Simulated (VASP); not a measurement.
OSZICAR of a VASP run on Ni3Fe (L1_2):

File OSZICAR:
```
       N       E                     dE             d eps       ncg     rms          rms(c)
DAV:   1     0.240109106582E+03    0.24011E+03   -0.17055E+04  3660   0.215E+03
DAV:   2    -0.181681576598E+02   -0.25828E+03   -0.24929E+03  3557   0.377E+02
DAV:   3    -0.318038510834E+02   -0.13636E+02   -0.13025E+02  3565   0.121E+02
DAV:   4    -0.319964959492E+02   -0.19264E+00   -0.19189E+00  3789   0.149E+01
DAV:   5    -0.320019209932E+02   -0.54250E-02   -0.54241E-02  4878   0.208E+00    0.257E+01
DAV:   6    -0.279368819558E+02    0.40650E+01   -0.36400E+01  3557   0.929E+01    0.111E+01
DAV:   7    -0.275071577624E+02    0.42972E+00   -0.39669E+00  3818   0.377E+01    0.940E+00
DAV:   8    -0.275296385429E+02   -0.22481E-01   -0.21462E+00  3740   0.343E+01    0.824E+00
DAV:   9    -0.273303493445E+02    0.19929E+00   -0.94282E-01  3986   0.220E+01    0.321E+00
DAV:  10    -0.272929036997E+02    0.37446E-01   -0.63368E-02  4962   0.558E+00    0.835E-01
DAV:  11    -0.272900588532E+02    0.28448E-02   -0.13721E-02  5593   0.177E+00    0.162E-01
DAV:  12    -0.272900776190E+02   -0.18766E-04   -0.10546E-03  3585   0.354E-01    0.777E-02
DAV:  13    -0.272901036996E+02   -0.26081E-04   -0.24768E-04  3689   0.326E-01    0.806E-02
DAV:  14    -0.272900775545E+02    0.26145E-04   -0.93681E-05  4077   0.234E-01    0.166E-02
DAV:  15    -0.272900770556E+02    0.49897E-06   -0.87971E-06  3773   0.334E-02
   1 F= -.20135199E+02 E0= -.20135400E+02  d E =-.201352E+02  mag=     4.4436
```

Problem. Which electronic solver shows in the log?

Solution. It is blocked Davidson (ALGO = Normal, or the opening steps of other solvers). The INCAR had ALGO = Normal.

Problem. How was spin treated?

Solution. Collinear spin (ISPIN = 2): the summary line carries one mag value, 4.44 μB in the cell.

Problem. Can the final energy be trusted as converged?

Solution. Self-consistency was reached. It stopped with EDIFF = 1E-6, NELM = 100, NSW = 40 and EDIFFG = -0.02 after 1 ionic step (PBEsol GGA, plane waves, VASP's PBE PAW potentials (set 64)).

The compound is Ni3Fe in the L1_2 structure. This run relaxes the cell under an external pressure of 30 GPa, so F in the summary line (-20.135 eV) is the enthalpy, with the PV term included. The energy itself is that of the last DAV line, -27.290 eV.
